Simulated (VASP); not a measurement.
# LiTi (Cm) in VASP: further runs

One crystal, LiTi, is run at these levels: LDA, LAK; tasks: relaxation of the atoms, single point.

Program: VASP 6.6.1. These are calculated values, not measurements. Logs are shortened: lines on timing, memory, paths and dates and some standing lists are left out, and cuts for length are marked.

**1. The structure**

The structure is monoclinic, space group Cm (No. 8). The conventional cell has a = 4.471 Å, b = 2.654 Å, c = 4.597 Å, α = 90.00°, β = 102.49°, γ = 90.00°. Around Li (site symmetry m) lie 3 Ti at 2.51 to 2.58 Å and 6 Li at 2.60 to 2.65 Å. Around Ti (site symmetry m) lie 3 Li at 2.51 to 2.58 Å and 6 Ti at 2.60 to 2.65 Å.

The cell was built by a generator and needn't be a form met in nature.

**2. Relaxation of the atoms, LDA**

File INCAR:

```
SYSTEM = LiTi
PREC = Accurate ; ENCUT = 520
EDIFF = 1E-6 ; ISMEAR = 1
SIGMA = 0.1 ; LREAL = .False.
LASPH = .True. ; NELM = 80
ALGO = Normal ; ISIF = 2
LWAVE = .False. ; LCHARG = .False.
IBRION = 2 ; NSW = 60
EDIFFG = -0.02
```

File KPOINTS:

```
regular mesh
0
Gamma
  12 12 6
  0 0 0
```

File POSCAR:

```
LiTi
1.0
    2.2355765700     -1.3268297300      0.0000000000
    2.2355765700      1.3268297300      0.0000000000
   -0.9941912000      0.0000000000      4.4879462700
Li Ti
1 1
Direct
    0.3281259500      0.3281259500      0.2456516200
    0.6718660600      0.6718660600      0.7543493500
```

Potentials or basis: VASP PAW LDA potentials, release 64 (Li_sv, Ti_sv).

On the command line:

```
> cat potpaw_LDA.64/Li_sv/POTCAR potpaw_LDA.64/Ti_sv/POTCAR > POTCAR
> mpirun -np 1 vasp_std > vasp.out
```

OUTCAR:

```text
SYSTEM = LiTi
   PREC = Accurate
   ENCUT = 520
   EDIFF = 1E-6
   ISMEAR = 1
   LREAL = .False.
   LASPH = .True.
   NELM = 80
   ISIF = 2
   IBRION = 2
   NSW = 60
   EDIFFG = -0.02

 ion  position               nearest neighbor table
   1  0.328  0.328  0.246-   2 2.51   2 2.58   2 2.58
   2  0.672  0.672  0.754-   1 2.51   1 2.58   1 2.58

  LATTYP: Found a base centered monoclinic cell.
 ALAT       =     4.4711531400
 B/A-ratio  =     0.5935067256
 C/A-ratio  =     1.0280896895
 COS(beta)  =    -0.2162814965

  Lattice vectors:

 A1 = (   2.2355765700,  -1.3268297300,   0.0000000000)
 A2 = (   2.2355765700,   1.3268297300,   0.0000000000)
 A3 = (  -0.9941912000,   0.0000000000,   4.4879462700)

Analysis of symmetry for initial positions (statically):
=====================================================================
 Subroutine PRICEL returns:
 Original cell was already a primitive cell.

 Routine SETGRP: Setting up the symmetry group for a
 base centered monoclinic supercell.

 Subroutine GETGRP returns: Found  2 space group operations
 (whereof  2 operations were pure point group operations)
 out of a pool of  4 trial point group operations.

The static configuration has the point symmetry C_1h.

Analysis of symmetry for dynamics (positions and initial velocities):
=====================================================================
 Subroutine PRICEL returns:
 Original cell was already a primitive cell.

 Routine SETGRP: Setting up the symmetry group for a
 base centered monoclinic supercell.

 Subroutine GETGRP returns: Found  2 space group operations
 (whereof  2 operations were pure point group operations)
 out of a pool of  4 trial point group operations.

The dynamic configuration has the point symmetry C_1h.

 Subroutine INISYM returns: Found  2 space group operations
 (whereof  2 operations are pure point group operations),
 and found     1 'primitive' translations

----------------------------------------------------------------------------------------

                                     Primitive cell

  volume of cell :      26.6246

  direct lattice vectors                    reciprocal lattice vectors
     2.235576570 -1.326829730  0.000000000     0.223655949 -0.376838104  0.049545329
     2.235576570  1.326829730  0.000000000     0.223655949  0.376838104  0.049545329
    -0.994191200  0.000000000  4.487946270     0.000000000  0.000000000  0.222819067

  length of vectors
     2.599669158  2.599669158  4.596746443     0.441003039  0.441003039  0.222819067

  position of ions in fractional coordinates (direct lattice)
     0.328125950  0.328125950  0.245651620
     0.671866060  0.671866060  0.754349350

  ion indices of the primitive-cell ions
   primitive index   ion index
                 1           1
                 2           2

----------------------------------------------------------------------------------------

 KPOINTS: regular mesh

Automatic generation of k-mesh.
 Grid dimensions read from file:
 generate k-points for:   12   12    6

 Generating k-lattice:

  Cartesian coordinates                     Fractional coordinates (reciprocal lattice)
     0.018637996 -0.031403175  0.004128777     0.083333333  0.000000000 -0.000000000
     0.018637996  0.031403175  0.004128777     0.000000000  0.083333333 -0.000000000
     0.000000000  0.000000000  0.037136511     0.000000000  0.000000000  0.166666667

  Length of vectors
     0.036750253  0.036750253  0.037136511

  Shift w.r.t. Gamma in fractional coordinates (k-lattice)
     0.000000000  0.000000000  0.000000000

 Subroutine IBZKPT returns following result:
 ===========================================

 Found    242 irreducible k-points:

 Following reciprocal coordinates:
            Coordinates               Weight
  0.000000  0.000000  0.000000      1.000000
  0.083333 -0.000000 -0.000000      4.000000
  0.166667 -0.000000 -0.000000      4.000000
  0.250000 -0.000000  0.000000      4.000000
  0.333333 -0.000000 -0.000000      4.000000
  0.416667 -0.000000  0.000000      4.000000
[... 16 lines left out ...]
  0.500000  0.166667 -0.000000      4.000000
 -0.416667  0.166667  0.000000      4.000000
 [... further k-points ...]
   k-points           NKPTS =    242   k-points in BZ     NKDIM =    242   number of bands    NBANDS=     11
   number of dos      NEDOS =    301   number of ions     NIONS =      2
   total plane-waves  NPLWV =  14400
   dimension x,y,z NGX =    20 NGY =   20 NGZ =   36
   dimension x,y,z NGXF=    40 NGYF=   40 NGZF=   72
   ions per type =               1   1
   NGX,Y,Z   is equivalent  to a cutoff of  12.79, 12.79, 13.02 a.u.
   NGXF,Y,Z  is equivalent  to a cutoff of  25.58, 25.58, 26.04 a.u.
 SYSTEM =  LiTi
   PREC   = accura    normal or accurate (medium, high low for compatibility)
   ISTART =      0    job   : 0-new  1-cont  2-samecut
   ICHARG =      2    charge: 1-file 2-atom 10-const
   ISPIN  =      1    spin polarized calculation?
   LNONCOLLINEAR =      F non collinear calculations
   LSORBIT =      F    spin-orbit coupling
   LASPH  =      T    aspherical Exc in radial PAW
   ENCUT  =  520.0 eV  38.22 Ry    6.18 a.u.   4.83  4.83  8.55*2*pi/ulx,y,z
   NELM   =     80;   NELMIN=  2; NELMDL= -5     # of ELM steps
   EDIFF  = 0.1E-05   stopping-criterion for ELM
   LREAL  =      F    real-space projection
   EDIFFG = -.2E-01   stopping-criterion for IOM
   NSW    =     60    number of steps for IOM
   IBRION =      2    ionic relax: 0-MD 1-quasi-New 2-CG
   NFREE  =      1    steps in history (QN), initial steepest desc. (CG)
   ISIF   =      2    stress and relaxation
   ISYM   =      2    0-nonsym 1-usesym 2-fastsym
   POTIM  = 0.5000    time-step for ionic-motion
   TEBEG  =    0.0;   TEEND  =   0.0 temperature during run
   PSTRESS=    0.0 pullay stress
   NELECT =      15.0000    total number of electrons
   NUPDOWN=      -1.0000    fix difference up-down
   EMIN   =  10.00;   EMAX   =-10.00  energy-range for DOS
   EFERMI =   0.00;   METHOD = LEGACY
   ISMEAR =     1;   SIGMA  =   0.10  broadening in eV -4-tet -1-fermi 0-gaus
   EFERMI_NEDOS =   21; number of points for ismear=-14 and -15
   IALGO  =     38    algorithm
   IMIX   =      4    mixing-type and parameters
     AMIX     =   0.40;   BMIX     =  1.00
     AMIX_MAG =   1.60;   BMIX_MAG =  1.00
  volume/ion in A,a.u.               =      13.31        89.84
  Fermi-wavevector in a.u.,A,eV,Ry     =   1.352107  2.555112 24.874087  1.828194
  Thomas-Fermi vector in A             =   2.479473
   LORBIT       =      0    0 simple, 1 ext, 2 COOP (PROOUT), +10 PAW based schemes
   GGA     = CA    functional components
   LHFCALC =     F    Hartree Fock is set to
   AEXX    =    0.0000 exact exchange contribution
   IVDW    =     0    specifies the selected vdW correction
   LEPSILON=     F    determine dielectric tensor
   LRPA    =     F    only Hartree local field effects (RPA)
 conjugate gradient relaxation of ions
 non-spin polarized calculation
 Methfessel and Paxton  Order N= 1 SIGMA  =   0.10
  energy-cutoff  :      520.00
  volume of cell :       26.62
 maximum number of plane-waves:       733
   NGX =  9   NGY =  9   NGZ = 17

--------------------------------------- Ionic step        1  -------------------------------------------

 number of electron      15.0000000 magnetization

 Free energy of the ion-electron system (eV)
  ---------------------------------------------------
  ext. energy  EPLUGINS =         0.00000000
  ---------------------------------------------------
  free energy    TOTEN  =        -9.73457930 eV

  energy without entropy =       -9.73366217  energy(sigma->0) =       -9.73427359

------------------------ aborting loop because EDIFF is reached ----------------------------------------

  FORCE on cell =-STRESS in cart. coord.  units (eV):
  Direction    XX          YY          ZZ          XY          YZ          ZX
  --------------------------------------------------------------------------------------
  -------------------------------------------------------------------------------------
  Total        0.7507652      1.1221864      3.7781007      0.0000000      0.0000000      0.4341113
  in kB       45.1785550     67.5294489    227.3535419      0.0000000      0.0000000     26.1233757
  external PRESSURE =     113.3538486 kB  Pullay stress =       0.0000000 kB
[... 89 lines left out ...]
  FREE ENERGIE OF THE ION-ELECTRON SYSTEM (eV)
  ---------------------------------------------------
  free  energy   TOTEN  =        -9.7425336908 eV

  energy  without entropy=       -9.7414339952  energy(sigma->0) =       -9.74216713

[... ionic steps 4 to 8 ...]

--------------------------------------- Ionic step        9  -------------------------------------------

 number of electron      15.0000000 magnetization

------------------------ aborting loop because EDIFF is reached ----------------------------------------
[... 67 lines left out ...]
--------------------------------------- Ionic step       11  -------------------------------------------

 number of electron      15.0000000 magnetization

 Free energy of the ion-electron system (eV)
  ---------------------------------------------------
  ext. energy  EPLUGINS =         0.00000000
  ---------------------------------------------------
  free energy    TOTEN  =        -9.79110329 eV

  energy without entropy =       -9.78997490  energy(sigma->0) =       -9.79072716

 E-fermi :   6.2807     XC(G=0): -10.8512

 val. band max:        6.2761470131   @ k =  -0.2500  -0.2500   0.3333
 cond. band min:       6.2853310326   @ k =  -0.0833  -0.0833   0.1667
 fundamental gap:      0.0091840195
 Fermi energy:         6.2806667932

 k-point     1 :       0.0000    0.0000    0.0000
  band No.  band energies     occupation
      1     -49.3576      2.00000
      2     -37.8780      2.00000
      3     -26.0265      2.00000
      4     -25.2606      2.00000
      5     -25.1933      2.00000
      6       1.1609      2.00000
      7       4.7852      2.00000
      8       6.4697     -0.02244
      9       7.4637     -0.00000
     10       7.9330     -0.00000
     11       9.8958      0.00000
[... 309 lines left out ...]
 k-point    24 :      -0.4167    0.1667    0.0000
  band No.  band energies     occupation
      1     -49.0664      2.00000
      2     -37.7990      2.00000
      3     -26.4427      2.00000
      4     -25.7855      2.00000
      5     -25.7248      2.00000
      6       4.7245      2.00000
      7       5.1433      2.00000
      8       6.6134     -0.00003
      9       7.7318     -0.00000
     10       8.1000     -0.00000
     11      11.7075      0.00000

 [... further k-points ...]

------------------------ aborting loop because EDIFF is reached ----------------------------------------

  FORCE on cell =-STRESS in cart. coord.  units (eV):
  Direction    XX          YY          ZZ          XY          YZ          ZX
  --------------------------------------------------------------------------------------
  -------------------------------------------------------------------------------------
  Total        0.7350590      1.5749057      3.3304510      0.0000000      0.0000000     -0.1315252
  in kB       44.2334093     94.7725911    200.4154694      0.0000000      0.0000000     -7.9147476
  external PRESSURE =     113.1404899 kB  Pullay stress =       0.0000000 kB
[... 17 lines left out ...]
  FREE ENERGIE OF THE ION-ELECTRON SYSTEM (eV)
  ---------------------------------------------------
  free  energy   TOTEN  =        -9.7911032860 eV

  energy  without entropy=       -9.7899748984  energy(sigma->0) =       -9.79072716

 reached required accuracy - stopping structural energy minimisation
```

Wall time 7.9 min (1 thread of Intel Xeon Platinum 8375C at 2.90GHz (Ice Lake), shared host); peak memory 0.2 GiB.

What came out:

| Item | Value |
| --- | --- |
| Free energy | -9.7911 eV |
| Energy gained by relaxing | 28.3 meV/atom |
| Ionic steps | 11 |
| Largest force after relaxing | 0.016 eV/Å |
| Band gap on the k mesh | none (metal or under the smearing width) |

Forces in eV/Å, atoms in the order of the input:
```
Li  -0.015  0.000  0.005
Ti   0.015  0.000 -0.005
```

The path:
| step | energy change (eV) | largest force (eV/Å) | pressure (GPa) |
| --- | --- | --- | --- |
| 1 | 0.0000 | 0.2342 | 11.34 |
| 2 | -0.0044 | 0.1732 | 11.30 |
| 3 | -0.0080 | 0.2236 | 11.29 |
| 4 | -0.0118 | 0.2169 | 11.27 |
| 5 | -0.0223 | 0.1974 | 11.29 |
| 6 | -0.0387 | 0.1654 | 11.33 |
| 7 | -0.0526 | 0.1984 | 11.38 |
| 8 | -0.0489 | 0.3068 | 11.39 |
| 9 | -0.0559 | 0.0228 | 11.32 |
| 10 | -0.0561 | 0.0212 | 11.33 |
| 11 | -0.0565 | 0.0162 | 11.31 |

Final structure:
```
Li Ti
1.0
     2.23558   -1.32683    0.00000
     2.23558    1.32683    0.00000
    -0.99419    0.00000    4.48795
Li Ti
1 1
Cartesian
  0.9146 0.0000 1.1223
  2.5623 0.0000 3.3656
```

Caveat: the cutoff is under 1.25 times the usual one of these potentials, so pressure, stress and relaxed cells hold a basis-set (Pulay) error.

**3. Single point, LAK (volume scaled by 0.88)**

File INCAR:

```
  ALGO = Normal
  EDIFF = 1E-7
  ENCUT = 520
  ISIF = 2
  ISMEAR = 1
  LASPH = T
  LCHARG = T
  LELF = T
  LMIXTAU = T
  LREAL = F
  LVHAR = T
  LWAVE = F
  METAGGA = LAK
  NBANDS = 14
  NELM = 60
  PREC = Accurate
  SIGMA = 0.2
```

File KPOINTS:

```
k-points
0
Gamma
  12 12 6
```

File POSCAR:

```
LiTi
1.0
    2.1423171939     -1.2714796631      0.0000000000
    2.1423171939      1.2714796631      0.0000000000
   -0.9527174915      0.0000000000      4.3007269751
Li Ti
1 1
Direct
    0.3281259500      0.3281259500      0.2456516200
    0.6718660600      0.6718660600      0.7543493500
```

Potentials or basis: VASP PAW PBE potentials, release 64 (Li_sv, Ti_sv).

On the command line:

```
> cat potpaw_PBE.64/Li_sv/POTCAR potpaw_PBE.64/Ti_sv/POTCAR > POTCAR
> mpirun -np 1 vasp_std > vasp.out
```

Wall time 14 min (1 thread of Intel Xeon Platinum 8375C at 2.90GHz (Ice Lake), shared host); peak memory 0.2 GiB.

The run converged. Its results:

```
Free energy            : -1.6396 eV
Largest force          : 0.358 eV/Å
Band gap on the k mesh : none (metal or under the smearing width)
```

Forces in eV/Å, atoms in the order of the input:
```
Li  -0.164  0.000  0.319
Ti   0.164  0.000 -0.319
```

Levels at points of the mesh, in eV from the Fermi level:
| k point | band 5 | band 6 | band 7 | band 8 | band 9 | band 10 |
| --- | --- | --- | --- | --- | --- | --- |
| (0.00, 0.00, 0.00) | -33.23 | -5.71 | -1.60 | 0.02 | 1.56 | 2.07 |
| (0.50, 0.00, 0.00) | -33.63 | -2.78 | -1.97 | -0.14 | 2.71 | 3.66 |
| (0.50, 0.50, 0.00) | -33.75 | -2.88 | -2.20 | 0.80 | 3.01 | 3.40 |
| (0.00, 0.00, 0.50) | -33.23 | -4.92 | -2.75 | -0.38 | 1.56 | 2.07 |
| (0.50, 0.00, 0.50) | -33.63 | -2.55 | -2.18 | 1.23 | 2.65 | 3.49 |
| (0.50, 0.50, 0.50) | -33.75 | -2.76 | -2.06 | 0.97 | 2.79 | 3.25 |

Caveat: the cutoff is under 1.25 times the usual one of these potentials, so pressure, stress and relaxed cells hold a basis-set (Pulay) error; the PAW data sets were made with another functional, which shifts forces and pressure a little.

**4. The reference run**

An earlier run on the cell as given: functional PBE; potentials or basis VASP PAW PBE potentials, release 64 (Li_sv, Ti_sv); cutoff 520 eV; k mesh 12 × 12 × 6; occupations fermi-dirac, width 0.05 eV; no spin polarisation.

* Largest force: 0.251 eV/Å
* Band gap on the k mesh: none (metal or under the smearing width)

**5. Overview**

```csv
task,level,potentials or basis,cell,smearing,gap on the mesh (eV),largest force (eV/Å)
relaxation of the atoms,LDA,"VASP PAW LDA potentials, release 64 (Li_sv, Ti_sv)",atoms relaxed,methfessel-paxton 0.1 eV,none,0.02
single point,LAK,"VASP PAW PBE potentials, release 64 (Li_sv, Ti_sv)",volume scaled by 0.88,methfessel-paxton 0.2 eV,none,0.36
single point,PBE,"VASP PAW PBE potentials, release 64 (Li_sv, Ti_sv)",as given,fermi-dirac 0.05 eV,none,0.25
```

Alike in all rows: no spin polarisation; k mesh 12 × 12 × 6; cutoff (eV) 520.

Caveats: the cutoff is under 1.25 times the usual one of these potentials, so pressure, stress and relaxed cells hold a basis-set (Pulay) error; the PAW data sets were made with another functional, which shifts forces and pressure a little (some runs).

Absolute energies hang on the potentials; compare differences alone.
